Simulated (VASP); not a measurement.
# GdSe (Fm-3m) in VASP: single point with PBEsol+U

Aim: the single point of GdSe with PBEsol+U.

Program: VASP 6.6.1. These are calculated values, not measurements. Logs are shortened: lines on timing, memory, paths and dates and some standing lists are left out, and cuts for length are marked.

## (1) The cell of the first run

It takes space group Fm-3m (No. 225, cubic). Conventional cell: a = 5.771 Å, b = 5.771 Å, c = 5.771 Å, α = 90.00°, β = 90.00°, γ = 90.00°. Within 3.8 Å of Gd (site symmetry m-3m) lie 6 Se at 2.89 Å. Within 3.8 Å of Se (site symmetry m-3m) lie 6 Gd at 2.89 Å.

## (2) Single point, PBEsol+U, collinear spin, ferromagnetic start

Contents of INCAR:

```
SYSTEM = GdSe
PREC = Accurate ; ENCUT = 520
EDIFF = 1E-7 ; ISMEAR = 0
SIGMA = 0.05 ; LREAL = .False.
LASPH = .True. ; NELM = 150
ALGO = Normal ; ISIF = 2
LWAVE = .False. ; LCHARG = .True.
ISPIN = 2 ; MAGMOM = 7.8 0
LORBIT = 11 ; LMAXMIX = 6
LDAU = .True. ; LDAUTYPE = 2
LDAUL = 3 -1 ; LDAUU = 6 0
LDAUJ = 0 0 ; LDAUPRINT = 1
GGA = PS ; LELF = .True.
LVHAR = .True. ; NBANDS = 23
```

Contents of KPOINTS:

```
regular mesh
0
Gamma
  10 10 10
  0 0 0
```

Contents of POSCAR:

```
GdSe
1.0
    0.0000000000      2.8855003553      2.8855003553
    2.8855003553      0.0000000000      2.8855003553
    2.8855003553      2.8855003553      0.0000000000
Gd Se
1 1
Direct
    0.5000000000      0.5000000000      0.5000000000
    0.0000000000      0.0000000000      0.0000000000
```

Potentials or basis: VASP PAW PBE potentials, release 64 (Gd, Se).

On the command line:

```sh
$ cat potpaw_PBE.64/Gd/POTCAR potpaw_PBE.64/Se/POTCAR > POTCAR
$ mpirun -np 1 vasp_std > vasp.out
```

OUTCAR:

```text
SYSTEM = GdSe
   PREC = Accurate
   ENCUT = 520
   EDIFF = 1E-7
   ISMEAR = 0
   LREAL = .False.
   LASPH = .True.
   NELM = 150
   ISIF = 2
   ISPIN = 2
   LORBIT = 11
   GGA = PS

 ion  position               nearest neighbor table
   1  0.500  0.500  0.500-   2 2.89   2 2.89   2 2.89   2 2.89   2 2.89   2 2.89
   2  0.000  0.000  0.000-   1 2.89   1 2.89   1 2.89   1 2.89   1 2.89   1 2.89

  LATTYP: Found a face centered cubic cell.
 ALAT       =     5.7710007106

  Lattice vectors:

 A1 = (   0.0000000000,   2.8855003553,   2.8855003553)
 A2 = (   2.8855003553,   0.0000000000,   2.8855003553)
 A3 = (   2.8855003553,   2.8855003553,   0.0000000000)

Analysis of symmetry for initial positions (statically):
=====================================================================
 Subroutine PRICEL returns:
 Original cell was already a primitive cell.

 Routine SETGRP: Setting up the symmetry group for a
 face centered cubic supercell.

 Subroutine GETGRP returns: Found 48 space group operations
 (whereof 48 operations were pure point group operations)
 out of a pool of 48 trial point group operations.

The static configuration has the point symmetry O_h .

Analysis of symmetry for dynamics (positions and initial velocities):
=====================================================================
 Subroutine PRICEL returns:
 Original cell was already a primitive cell.

 Routine SETGRP: Setting up the symmetry group for a
 face centered cubic supercell.

 Subroutine GETGRP returns: Found 48 space group operations
 (whereof 48 operations were pure point group operations)
 out of a pool of 48 trial point group operations.

The dynamic configuration has the point symmetry O_h .

Analysis of structural, dynamic, and magnetic symmetry:
=====================================================================
 Subroutine PRICEL returns:
 Original cell was already a primitive cell.

 Routine SETGRP: Setting up the symmetry group for a
 face centered cubic supercell.

 Subroutine GETGRP returns: Found 48 space group operations
 (whereof 48 operations were pure point group operations)
 out of a pool of 48 trial point group operations.

The overall configuration has the point symmetry O_h .

 Subroutine INISYM returns: Found 48 space group operations
 (whereof 48 operations are pure point group operations),
 and found     1 'primitive' translations

----------------------------------------------------------------------------------------

                                     Primitive cell

  volume of cell :      48.0500

  direct lattice vectors                    reciprocal lattice vectors
     0.000000000  2.885500355  2.885500355    -0.173280173  0.173280173  0.173280173
     2.885500355  0.000000000  2.885500355     0.173280173 -0.173280173  0.173280173
[... 109 lines left out ...]
   LORBIT       =     11    0 simple, 1 ext, 2 COOP (PROOUT), +10 PAW based schemes
 LDA+U is selected, type is set to LDAUTYPE =  2
   angular momentum for each species LDAUL =     3   -1
   U (eV)           for each species LDAUU =   6.0  0.0
   J (eV)           for each species LDAUJ =   0.0  0.0
   GGA     = PS    functional components
   LHFCALC =     F    Hartree Fock is set to
   AEXX    =    0.0000 exact exchange contribution
   IVDW    =     0    specifies the selected vdW correction
   LEPSILON=     F    determine dielectric tensor
   LRPA    =     F    only Hartree local field effects (RPA)
 spin polarized calculation
 Gauss-broadening in eV      SIGMA  =   0.05
  energy-cutoff  :      520.00
  volume of cell :       48.05
 maximum number of plane-waves:      1308
   NGX = 15   NGY = 15   NGZ = 15

atom =   1  type =  1  l = 3

 onsite density matrix

spin component  1

  0.9911 -0.0000  0.0005  0.0000 -0.0000 -0.0000 -0.0000
 -0.0000  0.9903 -0.0000  0.0000 -0.0000 -0.0000 -0.0000
  0.0005 -0.0000  0.9909 -0.0000 -0.0000  0.0000  0.0000
  0.0000  0.0000 -0.0000  0.9915  0.0000 -0.0000  0.0000
 -0.0000 -0.0000 -0.0000  0.0000  0.9909 -0.0000 -0.0005
 -0.0000 -0.0000  0.0000 -0.0000 -0.0000  0.9905 -0.0000
 -0.0000 -0.0000  0.0000  0.0000 -0.0005 -0.0000  0.9911

spin component  2

  0.0055  0.0000  0.0021  0.0000  0.0000  0.0000 -0.0000
  0.0000  0.0025  0.0000 -0.0000  0.0000  0.0000  0.0000
  0.0021  0.0000  0.0044 -0.0000 -0.0000  0.0000  0.0000
  0.0000 -0.0000 -0.0000  0.0071  0.0000 -0.0000 -0.0000
  0.0000  0.0000 -0.0000  0.0000  0.0044  0.0000 -0.0021
  0.0000  0.0000  0.0000 -0.0000  0.0000  0.0028  0.0000
 -0.0000  0.0000  0.0000 -0.0000 -0.0021  0.0000  0.0055

 occupancies and eigenvectors

  o =  0.0025  v =  0.0000  0.0000  0.0000  0.0000  0.0000  0.0000  0.0000  0.0000 -1.0000 -0.0000 -0.0000 -0.0000  0.0000 -0.0000      0.0000  0.0000  0.0000  0.0000  0.0000  0.0000  0.0000  0.0000  0.0000  0.0000  0.0000  0.0000  0.0000  0.0000
  o =  0.0028  v =  0.0000  0.0000  0.0000  0.0000  0.0000  0.0000  0.0000 -0.0000 -0.0000  0.0000 -0.0000  0.0001 -1.0000  0.0001      0.0000  0.0000  0.0000  0.0000  0.0000  0.0000  0.0000  0.0000  0.0000  0.0000  0.0000  0.0000  0.0000  0.0000
  o =  0.0028  v =  0.0000  0.0000  0.0000  0.0000  0.0000  0.0000  0.0000 -0.6124 -0.0000  0.7906  0.0000 -0.0002  0.0000 -0.0002      0.0000  0.0000  0.0000  0.0000  0.0000  0.0000  0.0000  0.0000  0.0000  0.0000  0.0000  0.0000  0.0000  0.0000
  o =  0.0028  v =  0.0000  0.0000  0.0000  0.0000  0.0000  0.0000  0.0000  0.0002  0.0000 -0.0002  0.0000 -0.7906 -0.0001 -0.6124      0.0000  0.0000  0.0000  0.0000  0.0000  0.0000  0.0000  0.0000  0.0000  0.0000  0.0000  0.0000  0.0000  0.0000
  o =  0.0071  v =  0.0000  0.0000  0.0000  0.0000  0.0000  0.0000  0.0000  0.7906 -0.0000  0.6124  0.0000  0.0000  0.0000 -0.0000      0.0000  0.0000  0.0000  0.0000  0.0000  0.0000  0.0000  0.0000  0.0000  0.0000  0.0000  0.0000  0.0000  0.0000
  o =  0.0071  v =  0.0000  0.0000  0.0000  0.0000  0.0000  0.0000  0.0000 -0.0000 -0.0000 -0.0000  0.0004  0.6124 -0.0000 -0.7906      0.0000  0.0000  0.0000  0.0000  0.0000  0.0000  0.0000  0.0000  0.0000  0.0000  0.0000  0.0000  0.0000  0.0000
  o =  0.0071  v =  0.0000  0.0000  0.0000  0.0000  0.0000  0.0000  0.0000  0.0000 -0.0000  0.0000 -1.0000  0.0002  0.0000 -0.0003      0.0000  0.0000  0.0000  0.0000  0.0000  0.0000  0.0000  0.0000  0.0000  0.0000  0.0000  0.0000  0.0000  0.0000
  o =  0.9903  v =  0.0000 -1.0000 -0.0000  0.0000  0.0000  0.0000  0.0000  0.0000  0.0000  0.0000  0.0000  0.0000  0.0000  0.0000      0.0000  0.0000  0.0000  0.0000  0.0000  0.0000  0.0000  0.0000  0.0000  0.0000  0.0000  0.0000  0.0000  0.0000
  o =  0.9905  v =  0.0000 -0.0000 -0.0000  0.0000 -0.7799  0.1639 -0.6041  0.0000  0.0000  0.0000  0.0000  0.0000  0.0000  0.0000      0.0000  0.0000  0.0000  0.0000  0.0000  0.0000  0.0000  0.0000  0.0000  0.0000  0.0000  0.0000  0.0000  0.0000
  o =  0.9905  v =  0.6124  0.0000 -0.7906 -0.0000  0.0000  0.0000  0.0000  0.0000  0.0000  0.0000  0.0000  0.0000  0.0000  0.0000      0.0000  0.0000  0.0000  0.0000  0.0000  0.0000  0.0000  0.0000  0.0000  0.0000  0.0000  0.0000  0.0000  0.0000
  o =  0.9905  v =  0.0000 -0.0000 -0.0000 -0.0000 -0.1296 -0.9865 -0.1004  0.0000  0.0000  0.0000  0.0000  0.0000  0.0000  0.0000      0.0000  0.0000  0.0000  0.0000  0.0000  0.0000  0.0000  0.0000  0.0000  0.0000  0.0000  0.0000  0.0000  0.0000
  o =  0.9915  v =  0.0000  0.0000 -0.0000  1.0000  0.0024 -0.0000 -0.0031  0.0000  0.0000  0.0000  0.0000  0.0000  0.0000  0.0000      0.0000  0.0000  0.0000  0.0000  0.0000  0.0000  0.0000  0.0000  0.0000  0.0000  0.0000  0.0000  0.0000  0.0000
  o =  0.9915  v =  0.0000 -0.0000  0.0000  0.0039 -0.6124 -0.0000  0.7906  0.0000  0.0000  0.0000  0.0000  0.0000  0.0000  0.0000      0.0000  0.0000  0.0000  0.0000  0.0000  0.0000  0.0000  0.0000  0.0000  0.0000  0.0000  0.0000  0.0000  0.0000
  o =  0.9915  v = -0.7906  0.0000 -0.6124 -0.0000  0.0000  0.0000  0.0000  0.0000  0.0000  0.0000  0.0000  0.0000  0.0000  0.0000      0.0000  0.0000  0.0000  0.0000  0.0000  0.0000  0.0000  0.0000  0.0000  0.0000  0.0000  0.0000  0.0000  0.0000

 number of electron      23.9999992 magnetization       7.2109262

 Free energy of the ion-electron system (eV)
  ---------------------------------------------------
  ext. energy  EPLUGINS =         0.00000000
  ---------------------------------------------------
  free energy    TOTEN  =       -19.23035733 eV

  energy without entropy =      -19.22872264  energy(sigma->0) =      -19.22953998

 E-fermi :   5.6585     XC(G=0): -10.6912

 val. band max:        5.6371959896   @ k =  -0.3000   0.4000   0.1000
 cond. band min:       5.6816983642   @ k =   0.4000   0.2000   0.1000
 fundamental gap:      0.0445023745
 Fermi energy:         5.6584592342

 spin component 1

 k-point     1 :       0.0000    0.0000    0.0000
  band No.  band energies     occupation
      1     -40.6294      1.00000
      2     -17.9342      1.00000
      3     -17.9342      1.00000
      4     -17.9342      1.00000
      5      -9.4483      1.00000
      6      -3.2287      1.00000
[... 1241 lines left out ...]
     22      13.3974      0.00000
     23      14.7806      0.00000

 [... further k-points ...]
[... 5 lines left out ...]
  --------------------------------------------------------------------------------------
  -------------------------------------------------------------------------------------
  Total       -0.1250807     -0.1250807     -0.1250807     -0.0000000      0.0000000     -0.0000000
  in kB       -4.1706868     -4.1706868     -4.1706868     -0.0000000      0.0000000     -0.0000000
  external PRESSURE =      -4.1706868 kB  Pullay stress =       0.0000000 kB

 VOLUME and BASIS-vectors are now :
 -----------------------------------------------------------------------------
  energy-cutoff  :      520.00
  volume of cell :       48.05
      direct lattice vectors                 reciprocal lattice vectors
     0.000000000  2.885500355  2.885500355    -0.173280173  0.173280173  0.173280173
     2.885500355  0.000000000  2.885500355     0.173280173 -0.173280173  0.173280173
     2.885500355  2.885500355  0.000000000     0.173280173  0.173280173 -0.173280173

 POSITION                                       TOTAL-FORCE (eV/Angst)
 -----------------------------------------------------------------------------------
      2.88550      2.88550      2.88550        -0.000000     -0.000000     -0.000000
      0.00000      0.00000      0.00000         0.000000      0.000000      0.000000
 -----------------------------------------------------------------------------------
    total drift:                                0.000000     -0.000000      0.000000

  FREE ENERGIE OF THE ION-ELECTRON SYSTEM (eV)
  ---------------------------------------------------
  free  energy   TOTEN  =       -19.2303573320 eV

  energy  without entropy=      -19.2287226367  energy(sigma->0) =      -19.22953998

 total charge

# of ion       s       p       d       f       tot
--------------------------------------------------
    1        2.017   5.588   0.620   6.962  15.187
    2        1.432   2.470   0.045   0.000   3.946
--------------------------------------------------
tot          3.448   8.057   0.665   6.962  19.133

 magnetization (x)

# of ion       s       p       d       f       tot
--------------------------------------------------
    1       -0.005  -0.078   0.115   6.899   6.931
    2       -0.004  -0.037   0.006   0.000  -0.035
--------------------------------------------------
tot         -0.010  -0.115   0.121   6.899   6.896
```

Run time: 3.5 min. Hardware: 1 thread of Intel Xeon Platinum 8259CL at 2.50GHz (Skylake/Cascade Lake), shared host; peak memory 0.26 GiB.

What came out:

```yaml
Free_energy: -19.2304 eV
Pressure: -0.4 GPa
Net_moment: 7.21 μB per cell
Site_moments: Gd +6.93; Se -0.04 μB
Valence_electrons_inside_the_program's_atomic_spheres: Gd 15.19; Se 3.95
```

Levels at points of the mesh, in eV from the Fermi level:
Spin up:
| k point | band 12 | band 13 | band 14 | band 15 | band 16 | band 17 | band 18 | band 19 | band 20 | band 21 |
| --- | --- | --- | --- | --- | --- | --- | --- | --- | --- | --- |
| (0.00, 0.00, 0.00) | -8.78 | -2.83 | -2.83 | -2.83 | -0.54 | -0.54 | -0.54 | 0.30 | 0.30 | 0.43 |
| (0.50, 0.00, 0.00) | -8.77 | -6.93 | -5.01 | -5.01 | 1.82 | 2.09 | 2.09 | 2.18 | 5.79 | 5.79 |
| (0.50, 0.50, 0.00) | -8.78 | -5.21 | -3.66 | -3.66 | -2.48 | 1.48 | 2.24 | 3.07 | 3.07 | 3.35 |
Spin down:
```csv
k point,band 5,band 6,band 7,band 8,band 9,band 10,band 11,band 12
"(0.00, 0.00, 0.00)",-15.06,-3.05,-3.05,-3.05,0.11,0.11,0.11,0.83
"(0.50, 0.00, 0.00)",-13.80,-6.70,-4.84,-4.84,1.35,2.13,2.13,2.33
"(0.50, 0.50, 0.00)",-14.54,-4.91,-3.65,-3.65,-1.99,2.22,2.27,2.32
```

Eigenvalues of the final occupation matrices:
| site | spin | trace | eigenvalues |
| --- | --- | --- | --- |
| site 1 f | 1 | 6.94 | 0.99 0.99 0.99 0.99 0.99 0.99 0.99 |
| site 1 f | 2 | 0.03 | 0.00 0.00 0.00 0.00 0.01 0.01 0.01 |

Caveat: the PAW data sets were made with another functional, which shifts forces and pressure a little; spin-orbit coupling is left out, which moves the levels of the heavy elements; a cell with one magnetic atom can't hold antiferromagnetic order, which such compounds often take.
